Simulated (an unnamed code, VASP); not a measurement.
# TePtS: VASP beside the unnamed code, part 3 of 3

Aim: how closely do two programs agree when they are given the same cell, functional and k mesh? The cell is taken from a series of runs on this material, whose earlier steps may have relaxed, scaled, displaced or heated it; both programs get it as it stands.

VASP 6.6.1 and the unnamed code.

So far: Set-up; the unnamed code: zone-centre phonons, PBE, pair 1; VASP: zone-centre phonons, PBE, pair 1; Differences.

### Step 5. VASP: zone-centre phonons, PBE, pair 2

Level of this step: PBE; plane waves and PAW (Pt, S, Te) (VASP).

Second derivatives magnify differences that forces hide, and they need a tight electronic threshold.

INCAR

```
SYSTEM = TePtS
PREC = Accurate
ENCUT = 500
EDIFF = 1E-08
NELM = 120
ISMEAR = 0
SIGMA = 0.01
LREAL = .FALSE.
ALGO = Normal
GGA = PE
NBANDS = 17
LASPH = .TRUE.
LORBIT = 11
LWAVE = .FALSE.
LCHARG = .FALSE.
ISIF = 2
IBRION = 8
GGA_COMPAT = .FALSE.
EFERMI = MIDGAP
NELMDL = -8
KPAR = 2
```

POSCAR

```
TePtS
1.0
    4.0012332126      0.0000000000      0.0000000000
   -2.0006166063      3.4651696085      0.0000000000
    0.0000000000      0.0000000000     30.0000000000
Pt S Te
1 1 1
Direct
    0.0000000000      0.0000000000      0.3344740541
    0.3333333333      0.6666666667      0.3713049395
    0.6666666667      0.3333333333      0.2908876728
```

KPOINTS

```
Automatic mesh
0
Gamma
9 9 1
0 0 0
```

Potentials, in the order of the species: Pt, S and Te (PBE family, release 64).

Started as:

```
$ mpirun -np 2 vasp_std
```

Numbers of over 12 decimals in the logs are rounded to 6 here.

What it wrote:

```text
[... set-up lines as in an earlier step ...]
 entering main loop
       N       E                     dE             d eps       ncg     rms          rms(c)
DAV:   1     0.166589022988E+03    0.16659E+03   -0.63877E+03   408   0.854E+02
DAV:   2     0.501255380133E+01   -0.16158E+03   -0.15473E+03   727   0.153E+02
DAV:   3    -0.147265302303E+02   -0.19739E+02   -0.19594E+02   523   0.669E+01
DAV:   4    -0.150737033601E+02   -0.34717E+00   -0.34651E+00   550   0.110E+01
[...]
DAV:  30    -0.140468408740E+02   -0.44184E-07    0.12928E-10   417   0.496E-05    0.326E-05
DAV:  31    -0.140468408884E+02   -0.14390E-07    0.24605E-10   414   0.278E-05    0.233E-05
DAV:  32    -0.140468408932E+02   -0.48462E-08    0.29086E-10   409   0.156E-05
   1 F= -.14046841E+02 E0= -.14046841E+02  d E =0.000000E+00
 Linear response reoptimize wavefunctions to high precision
DAV:   1    -0.140468408961E+02   -0.29097E-08    0.31455E-10   410   0.967E-06
DAV:   2    -0.140468408960E+02    0.94587E-10    0.32074E-10   479   0.254E-06
 Linear response DOF=           6
 Linear response progress:
[...]
RMM:   8    -0.414882074963E-01    0.12328E-06   -0.13603E-07  2515   0.334E-04    0.221E-04
RMM:   9    -0.414881732068E-01    0.34289E-07   -0.44759E-08  2527   0.126E-04    0.108E-04
RMM:  10    -0.414881730158E-01    0.19105E-09   -0.22868E-08  2462   0.924E-05    0.108E-05
 first order change of Fermi-energy   0.19800E-03
 force on displaced ion       3 direction 1 :  -7.574  -0.000  -0.001
 Linear response progress:
  Degree of freedom:   6/  6
       N       E                     dE             d eps       ncg     rms          rms(c)
RMM:   1    -0.746141739002E-01   -0.74614E-01    0.25543E-02   940   0.101E+00
RMM:   2    -0.739305352610E-01    0.68364E-03   -0.12880E-03   661   0.204E-01    0.138E-01
RMM:   3    -0.737048518768E-01    0.22568E-03   -0.13208E-04   719   0.593E-02    0.944E-02
RMM:   4    -0.735224528075E-01    0.18240E-03   -0.12317E-04   733   0.562E-02    0.193E-02
[...]
RMM:  16    -0.735805252448E-01   -0.12188E-07   -0.36691E-08   805   0.924E-05    0.318E-05
RMM:  17    -0.735805862519E-01   -0.61007E-07    0.12826E-08   811   0.841E-05    0.708E-06
RMM:  18    -0.735805942695E-01   -0.80176E-08    0.21255E-08   748   0.391E-05    0.372E-06
 first order change of Fermi-energy   0.35459E+00
 force on displaced ion       3 direction 3 :   0.000  -0.000  -8.924
 Linear response finished
```

Hardware: 2 MPI ranks of Intel Xeon Platinum 8488C (Sapphire Rapids), shared host.

From OUTCAR (step 5):

```text
  Total       -3.1665931     -3.1665931     -0.0772394      0.0000000      0.0000000      0.0000000
  in kB      -12.1972866    -12.1972866     -0.2975156      0.0000000      0.0000000      0.0000000
  external PRESSURE =      -8.2306962 kB  Pullay stress =       0.0000000 kB

 POSITION                                       TOTAL-FORCE (eV/Angst)
 -----------------------------------------------------------------------------------
      0.00000      0.00000     10.03422         0.000000     -0.000000      0.004650
     -0.00000      2.31011     11.13915         0.000000     -0.000000     -0.024210
      2.00062      1.15506      8.72663        -0.000000      0.000000      0.019560
 -----------------------------------------------------------------------------------
    total drift:                               -0.000000     -0.000000     -0.000187

[... 1 part as in an earlier step ...]

[... 1 further part left out ...]
```

### Step 6. The unnamed code: zone-centre phonons, PBE, pair 2

The same cell, functional and mesh now go to the unnamed code, which takes its cutoff from its data sets.

The cell is taken from a series of runs on this material, whose earlier steps may have relaxed, scaled, displaced or heated it; both programs get it as it stands.

input.yaml

```yaml
crystal:
  lattice:
    - [4.0012332126, 0.0, 0.0]
    - [-2.0006166063, 3.4651696085, 0.0]
    - [0.0, 0.0, 30.0]
  atoms:
    - { symbol: Pt, position: [0.0, 0.0, 0.3344740541] }
    - { symbol: S, position: [0.3333333333, 0.6666666667, 0.3713049395] }
    - { symbol: Te, position: [0.6666666667, 0.3333333333, 0.2908876728] }
  periodic: [true, true, false]
kpoints:
  mp_grid: { grid: [9, 9, 1] }
hamiltonian:
  xc: pbe
  pseudopotentials: { kind: paw, paw: { folder: soft_1 } }
scf:
  occupations: { method: fixed }
output:
  eigenvalues: true
phonons:
  method: dfpt
```

Started as:

```
$ dft run input.yaml --threads 4 --pin off --max-ram 16384MiB --backend cpu --events-out ev --progress --plain --runs-dir out
```

What it wrote:

```text
[...]
Crystal: 3 atoms, lattice volume = 415.949 Å³
Basis set: ecut = 420 eV, 8189 PW (Γ), exchange–correlation on 54×54×432 points (8 copies of the dense FFT grid, shifted against one another)
Bands: 24, of which v1, the nominal top of the filled ones, is band 20 counted from 1 (19 counted from 0)
Symmetry: 6 space group operations
k-points: 25 of 81 (irreducible under 2 space group operations, time reversal used)
[...]
k-point 2: bands = [... 16 lower, -7.7420, -6.4012, -6.3481, -5.4929, -4.5862, -3.4014, -0.7795, -0.7610]
  k-point 24: bands = [... 16 lower, -8.1384, -7.1919, -7.1074, -5.8864, -4.2995, -3.9110, -0.5887, 0.3910]
[...]
ASR residual: 3.066e-5 → 0.000e0 eV/Å²; symmetrization residual: 1.201e-5 eV/Å²
  ASR residual per site (eV/Å²): 3.02e-5 3.07e-5 2.21e-5
  Γ frequencies (cm⁻¹): 0.00 0.00 0.00 159.16 159.16 172.16 201.90 201.90 260.16
[...]
[key lines of the parts left out:]
SCF converged after 16 iterations
Free energy (F): -20407.499684 eV
Fermi energy:    -5.492948 eV
```

It took 66 s on 4 threads of Arm Neoverse V1, shared host; peak memory 1.3 GiB.

### Step 7. Differences

What differs besides the data sets and the points named for the pairs above, as far as they apply: the data sets hold 40 valence electrons in the unnamed code (on its PAW soft_1 files) and 22 in VASP. Total energies have different zeros and are not compared.

The two programs side by side:

```tsv
quantity	unnamed code	VASP	difference
optical mode 1 to 2 (cm⁻¹)	159.2	158.7	+0.28 %
optical mode 3 (cm⁻¹)	172.2	172.4	-0.11 %
optical mode 4 to 5 (cm⁻¹)	201.9	200.9	+0.51 %
optical mode 6 (cm⁻¹)	260.2	260.2	+0.00 %
```

Modes are paired by rising frequency, not by their patterns, so a pair may set unlike modes beside each other; they are those without the splitting of longitudinal modes. Where the cell holds vacuum, a pressure given here is an average over it and none of the material.

### Step 8. Results

```yaml
r_m_s_difference_of_the_optical_zone_centre_modes_each_program_s_sorted_by_frequency_zone_centre_phonons_pbe_pair_1: 0.65 cm⁻¹
r_m_s_difference_of_the_optical_zone_centre_modes_each_program_s_sorted_by_frequency_zone_centre_phonons_pbe_pair_2: 0.65 cm⁻¹
difference_in_optical_mode_4_to_5_zone_centre_phonons_pbe_pair_2: +0.5 %
```

What this shows: The r.m.s. difference of the optical zone-centre modes, each program's sorted by frequency is 0.65 cm⁻¹ (zone-centre phonons, PBE, pair 1). The data sets hold unlike numbers of valence electrons (40 in the unnamed code and 22 in VASP), so part of the differences may come from the potentials. Among the rows given in per cent, the largest difference of the zone-centre phonons, PBE, pair 2 pair is in optical mode 4 to 5, +0.5 %. Such differences can come from data sets, numerical settings and the points named under the comparisons, not from the functional's error against experiment.

[Lines on the potential files, build, host, timing and source positions are cut from VASP's logs without a mark.]

[Logs are printed without paths, hosts, clocks, repeated set-up lines and the standing remarks that a program may print on its own settings, such as how far it seeks lower states.]

[Hosts, paths, dates, database ids (printed as entryN), source tags and the programs' standing remarks are cut or masked in the printed files.]

[VASP runs that did not converge can be left out without a line of their own.]
